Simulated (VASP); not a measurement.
All values below come from PBE GGA, VASP's PBE PAW potentials (set 64) (plane waves; VASP).

VASP ran on this input.

**KPOINTS**
```
Automatic mesh
0
Gamma
14 14 2
0 0 0
```

**INCAR**
```
EDIFF = 1E-6   # SCF stop (eV)
SYSTEM = Rh, (111) planes slid
LORBIT = 11   # lm-projected
ALGO = Normal
GGA = PE
LREAL = Auto   # projection in real space or not
ISMEAR = 1   # Methfessel-Paxton
PREC = Normal
LWAVE = .False.
LASPH = .True.
NELMIN = 4
LMAXMIX = 4   # l cut-off of mixed one-centre charges
LVHAR = .True.
LCHARG = .False.
SYMPREC = 1E-4
SIGMA = 0.1   # width (eV)
ENCUT = 400
NELM = 100   # most electronic steps
```

POSCAR:
```
Rh, (111) planes slid
1
    2.6870060000     0.0000000000     0.0000000000
   -1.3435030000     2.3270150000     0.0000000000
   -0.3358760000    -0.1939180000    19.7453790000
Rh
9
Direct
  0.0000170000   0.0000080000   0.0001000000
  0.6852020000   0.3426010000   0.1112110000
  0.3703870000   0.6851940000   0.2223220000
  0.0555720000   0.0277860000   0.3334330000
  0.7407570000   0.3703790000   0.4445440000
  0.4259430000   0.7129710000   0.5556560000
  0.1111280000   0.0555640000   0.6667670000
  0.7963130000   0.3981560000   0.7778780000
  0.4814980000   0.7407490000   0.8889890000
```

POTCAR, in this order: Rh_pv (PBE.64 set). Program: vasp_std. Read from the step before: WAVECAR.

Task: What will the output report for the number of irreducible k-points (NKPTS), largest plane-wave count, number of space-group operations, FFT grid (NGX, NGY, NGZ)?

Result: 
The number of irreducible k-points (NKPTS) comes out as 114. The largest plane-wave count is 2302 and the number of space-group operations is 4. The FFT grid (NGX, NGY, NGZ) is 14 × 14 × 98.

The cell is a supercell, built from Rh (fcc).
